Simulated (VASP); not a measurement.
Consider the following.

```
CELL_PARAMETERS angstrom
      3.86779     0.00000     0.00000
      0.00000     3.86779     0.00000
      0.00000     0.00000     5.05264
ATOMIC_POSITIONS crystal
  Sn 0.50000 0.00000 0.76982
  Sn 0.00000 0.50000 0.23018
  O  0.50000 0.50000 0.00000
  O  0.00000 0.00000 0.00000
```

The numbers are results of PBE GGA, VASP's PBE PAW potentials (set 64) (plane waves; VASP), not measurements. Numerical set-up: 600 eV cut-off, 6×6×4 Γ-centred mesh, Gaussian smearing of 0.050 eV, potentials Sn_d O.

Energy and stress use the plane-wave basis of the starting cell. Without a dispersion term in the relaxation, distances and binding between the weakly bound layers, chains or molecules are unreliable, and so is what depends on them.

Task: The ions, cell shape and volume at an external pressure of 1.0 GPa are relaxed. Which structure does the run end with?

Result: 
```
CELL_PARAMETERS angstrom
      3.85126     0.00000     0.00000
      0.00000     3.85126     0.00000
      0.00000     0.00000     4.87127
ATOMIC_POSITIONS crystal
  Sn 0.50000 0.00000 0.76145
  Sn 0.00000 0.50000 0.23855
  O  0.50000 0.50000 0.00000
  O  0.00000 0.00000 0.00000
```
Space group P4/nmm (129), at a tolerance of 0.03 Å.

Task: How do energy and volume change from the first to the last step?

Result: The energy (σ→0) changes by +2.3 meV/atom and the volume by -4.4 %, in 10 ionic steps.

| step | E(σ→0) (eV) | max force (eV/Å) | pressure (GPa) | volume (Å³) |
|---|---|---|---|---|
| 1 | -22.7307 | 0.000 | -0.05 | 75.59 |
| 2 | -22.7248 | 0.242 | 1.49 | 74.24 |
| 3 | -22.7280 | 0.166 | 1.01 | 74.65 |
| 4 | -22.7278 | 0.109 | 1.01 | 74.25 |
| 5 | -22.7239 | 0.036 | 1.05 | 73.27 |
| 6 | -22.7240 | 0.036 | 1.01 | 72.96 |
| 7 | -22.7225 | 0.036 | 0.94 | 72.44 |
| 8 | -22.7217 | 0.037 | 0.93 | 72.30 |
| 9 | -22.7210 | 0.040 | 1.24 | 72.19 |
| 10 | -22.7215 | 0.005 | 1.06 | 72.25 |

The compound is SnO in the litharge structure. This run relaxes it under an external pressure of 1 GPa. Symmetry was kept, so distortions that lower it aren't found.
